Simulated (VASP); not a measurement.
# LuAgSe2 (alpha-NaFeO2 type (invented)) (C2/m) in VASP: single point with PBE

Aim: the single point of LuAgSe2 (alpha-NaFeO2 type (invented)) with PBE.

Everything below comes from runs of VASP 6.6.1. Logs are shortened: lines on timing, memory, paths and dates and some standing lists are left out, and cuts for length are marked.

### 1 The cell of the first run

It takes space group C2/m (No. 12, monoclinic). Conventional cell: a = 7.087 Å, b = 4.071 Å, c = 6.961 Å, α = 90.00°, β = 109.84°, γ = 90.00°. Within 3.8 Å of Ag (site symmetry 2/m) lie 6 Se at 2.90 to 2.91 Å. Within 3.7 Å of Lu (site symmetry 2/m) lie 6 Se at 2.83 to 2.84 Å. Within 3.7 Å of Se (site symmetry m) lie 3 Lu at 2.83 to 2.84 Å and 3 Ag at 2.90 to 2.91 Å.

### 2 Single point, PBE (strain xx of -0.005, then relaxed in part)

INCAR

```
ALGO = Normal ; EDIFF = 1E-6
ENCUT = 520 ; GGA = PE
ISIF = 2 ; ISMEAR = 0
LASPH = T ; LCHARG = T
LELF = T ; LREAL = F
LVHAR = T ; LWAVE = F
NBANDS = 32 ; NELM = 60
PREC = Accurate ; SIGMA = 0.01
```

KPOINTS

```
k-points
0
Gamma
  6 6 6
```

POSCAR

```
LuAgSe2
1.0
    2.0356118012      1.1811668557      6.5476362734
   -2.0356118012      1.1811668557      6.5476362734
    0.0000000000     -2.3623337113      6.5476362734
Ag Lu Se
1 1 2
Direct
    1.0000000000      0.0000000000      0.0000000000
    0.5000000000      0.5000000000      0.5000000000
    0.2471051099      0.2471051099      0.2461677472
    0.7528948901      0.7528948901      0.7538322528
```

Potentials or basis: VASP PAW PBE potentials, release 64 (Ag, Lu, Se).

Run with:

```bash
$ cat potpaw_PBE.64/Ag/POTCAR potpaw_PBE.64/Lu/POTCAR potpaw_PBE.64/Se/POTCAR > POTCAR
$ mpirun -np 1 vasp_std > vasp.out
```

OUTCAR:

```text
EDIFF = 1E-6
   ENCUT = 520
   GGA = PE
   ISIF = 2
   ISMEAR = 0
   LASPH = T
   LREAL = F
   NELM = 60
   PREC = Accurate

 ion  position               nearest neighbor table
   1  0.000  0.000  0.000-   4 2.90   4 2.90   3 2.90   3 2.90   4 2.91   3 2.91
   2  0.500  0.500  0.500-   3 2.83   3 2.83   4 2.83   4 2.83   3 2.84   4 2.84
   3  0.247  0.247  0.246-   2 2.83   2 2.83   2 2.84   1 2.90   1 2.90   1 2.91
   4  0.753  0.753  0.754-   2 2.83   2 2.83   2 2.84   1 2.90   1 2.90   1 2.91

  LATTYP: Found a base centered monoclinic cell.
 ALAT       =     7.0870011340
 B/A-ratio  =     0.5744635178
 C/A-ratio  =     0.9821867590
 COS(beta)  =    -0.3393787691

  Lattice vectors:

 A1 = (   2.0356118012,   3.5435005670,   0.0000000000)
 A2 = (  -2.0356118012,   3.5435005670,   0.0000000000)
 A3 = (   0.0000000000,  -2.3623337113,   6.5476362734)

Analysis of symmetry for initial positions (statically):
=====================================================================
 Subroutine PRICEL returns:
 Original cell was already a primitive cell.

 Routine SETGRP: Setting up the symmetry group for a
 base centered monoclinic supercell.

 Subroutine GETGRP returns: Found  4 space group operations
 (whereof  4 operations were pure point group operations)
 out of a pool of  4 trial point group operations.

The static configuration has the point symmetry C_2h.

Analysis of symmetry for dynamics (positions and initial velocities):
=====================================================================
 Subroutine PRICEL returns:
 Original cell was already a primitive cell.

 Routine SETGRP: Setting up the symmetry group for a
 base centered monoclinic supercell.

 Subroutine GETGRP returns: Found  4 space group operations
 (whereof  4 operations were pure point group operations)
 out of a pool of  4 trial point group operations.

The dynamic configuration has the point symmetry C_2h.

 Subroutine INISYM returns: Found  4 space group operations
 (whereof  4 operations are pure point group operations),
 and found     1 'primitive' translations

----------------------------------------------------------------------------------------

                                     Primitive cell

  volume of cell :      94.4587

  direct lattice vectors                    reciprocal lattice vectors
     2.035611801  1.181166856  6.547636273     0.245626401  0.141103406  0.050908957
    -2.035611801  1.181166856  6.547636273    -0.245626401  0.141103406  0.050908957
     0.000000000 -2.362333711  6.547636273     0.000000000 -0.282206812  0.050908957

  length of vectors
     6.957759073  6.957759073  6.960758675     0.287809350  0.287809350  0.286761934

  position of ions in fractional coordinates (direct lattice)
     0.000000000  0.000000000  0.000000000
     0.500000000  0.500000000  0.500000000
     0.247105110  0.247105110  0.246167747
     0.752894890  0.752894890  0.753832253

  ion indices of the primitive-cell ions
   primitive index   ion index
                 1           1
                 2           2
                 3           3
                 4           4

----------------------------------------------------------------------------------------

 KPOINTS: k-points

Automatic generation of k-mesh.
 Grid dimensions read from file:
 generate k-points for:    6    6    6

 Generating k-lattice:

  Cartesian coordinates                     Fractional coordinates (reciprocal lattice)
     0.040937733  0.023517234  0.008484826     0.166666667  0.000000000  0.000000000
    -0.040937733  0.023517234  0.008484826     0.000000000  0.166666667  0.000000000
     0.000000000 -0.047034469  0.008484826     0.000000000  0.000000000  0.166666667

  Length of vectors
     0.047968225  0.047968225  0.047793656

  Shift w.r.t. Gamma in fractional coordinates (k-lattice)
     0.000000000  0.000000000  0.000000000

 Subroutine IBZKPT returns following result:
 ===========================================

 Found     68 irreducible k-points:

 Following reciprocal coordinates:
            Coordinates               Weight
  0.000000  0.000000  0.000000      1.000000
  0.166667  0.000000 -0.000000      4.000000
  0.333333  0.000000  0.000000      4.000000
  0.500000  0.000000  0.000000      2.000000
  0.166667  0.166667 -0.000000      2.000000
  0.333333  0.166667  0.000000      4.000000
[... 16 lines left out ...]
 -0.333333  0.166667  0.166667      4.000000
 -0.166667  0.166667  0.166667      4.000000
 [... further k-points ...]
   k-points           NKPTS =     68   k-points in BZ     NKDIM =     68   number of bands    NBANDS=     32
   number of dos      NEDOS =    301   number of ions     NIONS =      4
   total plane-waves  NPLWV = 157464
   dimension x,y,z NGX =    54 NGY =   54 NGZ =   54
   dimension x,y,z NGXF=   108 NGYF=  108 NGZF=  108
   ions per type =               1   1   2
   NGX,Y,Z   is equivalent  to a cutoff of  12.90, 12.90, 12.90 a.u.
   NGXF,Y,Z  is equivalent  to a cutoff of  25.81, 25.81, 25.79 a.u.
 SYSTEM =  unknown system
   PREC   = accura    normal or accurate (medium, high low for compatibility)
   ISTART =      0    job   : 0-new  1-cont  2-samecut
   ICHARG =      2    charge: 1-file 2-atom 10-const
   ISPIN  =      1    spin polarized calculation?
   LNONCOLLINEAR =      F non collinear calculations
   LSORBIT =      F    spin-orbit coupling
   LASPH  =      T    aspherical Exc in radial PAW
   ENCUT  =  520.0 eV  38.22 Ry    6.18 a.u.  12.94 12.94 12.94*2*pi/ulx,y,z
   NELM   =     60;   NELMIN=  2; NELMDL= -5     # of ELM steps
   EDIFF  = 0.1E-05   stopping-criterion for ELM
   LREAL  =      F    real-space projection
   EDIFFG = 0.1E-04   stopping-criterion for IOM
   NSW    =      0    number of steps for IOM
   IBRION =     -1    ionic relax: 0-MD 1-quasi-New 2-CG
   NFREE  =      0    steps in history (QN), initial steepest desc. (CG)
   ISIF   =      2    stress and relaxation
   ISYM   =      2    0-nonsym 1-usesym 2-fastsym
   POTIM  = 0.5000    time-step for ionic-motion
   TEBEG  =    0.0;   TEEND  =   0.0 temperature during run
   PSTRESS=    0.0 pullay stress
   NELECT =      48.0000    total number of electrons
   NUPDOWN=      -1.0000    fix difference up-down
   EMIN   =  10.00;   EMAX   =-10.00  energy-range for DOS
   EFERMI =   0.00;   METHOD = LEGACY
   ISMEAR =     0;   SIGMA  =   0.01  broadening in eV -4-tet -1-fermi 0-gaus
   EFERMI_NEDOS =   21; number of points for ismear=-14 and -15
   IALGO  =     38    algorithm
   IMIX   =      4    mixing-type and parameters
     AMIX     =   0.40;   BMIX     =  1.00
     AMIX_MAG =   1.60;   BMIX_MAG =  1.00
  volume/ion in A,a.u.               =      23.61       159.36
  Fermi-wavevector in a.u.,A,eV,Ry     =   1.306395  2.468729 23.220633  1.706668
  Thomas-Fermi vector in A             =   2.437200
   LORBIT       =      0    0 simple, 1 ext, 2 COOP (PROOUT), +10 PAW based schemes
   GGA     = PE    functional components
   LHFCALC =     F    Hartree Fock is set to
   AEXX    =    0.0000 exact exchange contribution
   IVDW    =     0    specifies the selected vdW correction
   LEPSILON=     F    determine dielectric tensor
   LRPA    =     F    only Hartree local field effects (RPA)
 non-spin polarized calculation
 Gauss-broadening in eV      SIGMA  =   0.01
  energy-cutoff  :      520.00
  volume of cell :       94.46
 maximum number of plane-waves:      2577
 NGX is ok and might be reduce to    54
   NGX = 25   NGY = 25   NGZ = 25

 number of electron      48.0000005 magnetization

 Free energy of the ion-electron system (eV)
  ---------------------------------------------------
  ext. energy  EPLUGINS =         0.00000000
  ---------------------------------------------------
  free energy    TOTEN  =       -18.66740180 eV

  energy without entropy =      -18.66740180  energy(sigma->0) =      -18.66740180

 E-fermi :   3.8339     XC(G=0): -10.2593

 val. band max:        3.6995703399   @ k =   0.5000   0.5000   0.5000
 cond. band min:       5.2028524024   @ k =   0.0000   0.0000   0.0000
 fundamental gap:      1.5032820624
 Fermi energy:         3.8338886868

 k-point     1 :       0.0000    0.0000    0.0000
  band No.  band energies     occupation
      1     -52.5429      2.00000
      2     -23.2574      2.00000
      3     -23.1676      2.00000
      4     -23.1669      2.00000
      5      -9.3875      2.00000
      6      -8.3912      2.00000
[... 24 lines left out ...]
     31       9.1895      0.00000
     32      10.3415      0.00000

 k-point     2 :       0.1667    0.0000   -0.0000
  band No.  band energies     occupation
      1     -52.5424      2.00000
      2     -23.2525      2.00000
      3     -23.1899      2.00000
      4     -23.1720      2.00000
      5      -9.1974      2.00000
      6      -8.4094      2.00000
[... 24 lines left out ...]
     31       8.7843      0.00000
     32      10.7385      0.00000

 k-point     3 :       0.3333    0.0000    0.0000
  band No.  band energies     occupation
      1     -52.5415      2.00000
      2     -23.2438      2.00000
      3     -23.2330      2.00000
      4     -23.1818      2.00000
      5      -8.7906      2.00000
      6      -8.4258      2.00000
[... 24 lines left out ...]
     31       9.9520      0.00000
     32      10.4101      0.00000

 k-point     4 :       0.5000    0.0000    0.0000
  band No.  band energies     occupation
      1     -52.5410      2.00000
      2     -23.2573      2.00000
      3     -23.2365      2.00000
      4     -23.1867      2.00000
      5      -8.5777      2.00000
      6      -8.4179      2.00000
[... 654 lines left out ...]
     31       9.5356      0.00000
     32      11.0064      0.00000

 k-point    23 :      -0.3333    0.1667    0.1667
  band No.  band energies     occupation
      1     -52.5410      2.00000
      2     -23.2573      2.00000
      3     -23.2365      2.00000
      4     -23.1867      2.00000
      5      -8.5747      2.00000
      6      -8.4192      2.00000
[... 24 lines left out ...]
     31       9.4681      0.00000
     32      10.4990      0.00000

 k-point    24 :      -0.1667    0.1667    0.1667
  band No.  band energies     occupation
      1     -52.5415      2.00000
      2     -23.2438      2.00000
      3     -23.2330      2.00000
      4     -23.1818      2.00000
      5      -8.7730      2.00000
      6      -8.4475      2.00000
[... 24 lines left out ...]
     31       9.2557      0.00000
     32      10.9072      0.00000

 [... further k-points ...]

------------------------ aborting loop because EDIFF is reached ----------------------------------------

  FORCE on cell =-STRESS in cart. coord.  units (eV):
  Direction    XX          YY          ZZ          XY          YZ          ZX
  --------------------------------------------------------------------------------------
  -------------------------------------------------------------------------------------
  Total        0.4331395      0.2394576      0.2107460      0.0000000      0.0043225      0.0000000
  in kB        7.3467683      4.0616012      3.5746041      0.0000000      0.0733165      0.0000000
  external PRESSURE =       4.9943245 kB  Pullay stress =       0.0000000 kB

 VOLUME and BASIS-vectors are now :
 -----------------------------------------------------------------------------
  energy-cutoff  :      520.00
  volume of cell :       94.46
      direct lattice vectors                 reciprocal lattice vectors
     2.035611801  1.181166856  6.547636273     0.245626401  0.141103406  0.050908957
    -2.035611801  1.181166856  6.547636273    -0.245626401  0.141103406  0.050908957
     0.000000000 -2.362333711  6.547636273     0.000000000 -0.282206812  0.050908957

 POSITION                                       TOTAL-FORCE (eV/Angst)
 -----------------------------------------------------------------------------------
      0.00000      0.00000      0.00000        -0.000000     -0.000000      0.000000
      0.00000      0.00000      9.82145         0.000000      0.000000      0.000000
      0.00000      0.00221      4.84773        -0.000000      0.001162      0.027248
      0.00000     -0.00221     14.79518        -0.000000     -0.001162     -0.027248
 -----------------------------------------------------------------------------------
    total drift:                                0.000000     -0.000000      0.000000

  FREE ENERGIE OF THE ION-ELECTRON SYSTEM (eV)
  ---------------------------------------------------
  free  energy   TOTEN  =       -18.6674018007 eV

  energy  without entropy=      -18.6674018007  energy(sigma->0) =      -18.66740180
```

It took 12 min on 1 thread of AMD EPYC 7R13, shared host; peak memory 0.57 GiB.

Results:

| Property | Result |
| --- | --- |
| Free energy | -18.6674 eV |
| Pressure | 0.5 GPa |
| Largest force | 0.027 eV/Å |
| Band gap on the k mesh | 1.50 eV (least direct gap 2.16 eV) |

Forces on the atoms (eV/Å):
```
Ag   0.000  0.000  0.000
Lu   0.000  0.000  0.000
Se   0.000  0.001  0.027
Se   0.000 -0.001 -0.027
```

Levels at points of the mesh, in eV from the valence-band top:
| k point | band 21 | band 22 | band 23 | band 24 | band 25 | band 26 | band 27 | band 28 |
| --- | --- | --- | --- | --- | --- | --- | --- | --- |
| (0.00, 0.00, 0.00) | -1.54 | -0.75 | -0.73 | -0.65 | 1.50 | 2.69 | 2.72 | 3.02 |
| (0.50, 0.00, 0.00) | -2.47 | -2.42 | -0.98 | -0.65 | 1.73 | 3.59 | 3.97 | 4.28 |
| (0.50, 0.50, 0.00) | -1.91 | -1.82 | -1.20 | -0.76 | 1.62 | 1.91 | 3.63 | 4.35 |
| (0.00, 0.00, 0.50) | -2.44 | -2.43 | -1.00 | -0.62 | 1.74 | 3.62 | 3.96 | 4.26 |
| (0.50, 0.00, 0.50) | -1.94 | -1.80 | -1.21 | -0.76 | 1.64 | 1.88 | 3.61 | 4.34 |
| (0.50, 0.50, 0.50) | -2.28 | -2.26 | -0.02 | 0.00 | 2.21 | 2.58 | 2.62 | 3.84 |

Caveat: the cell differs from its parent crystal (strain xx of -0.005, then relaxed in part); spin-orbit coupling is left out, which moves the levels of the heavy elements. A k mesh can miss the band edges.
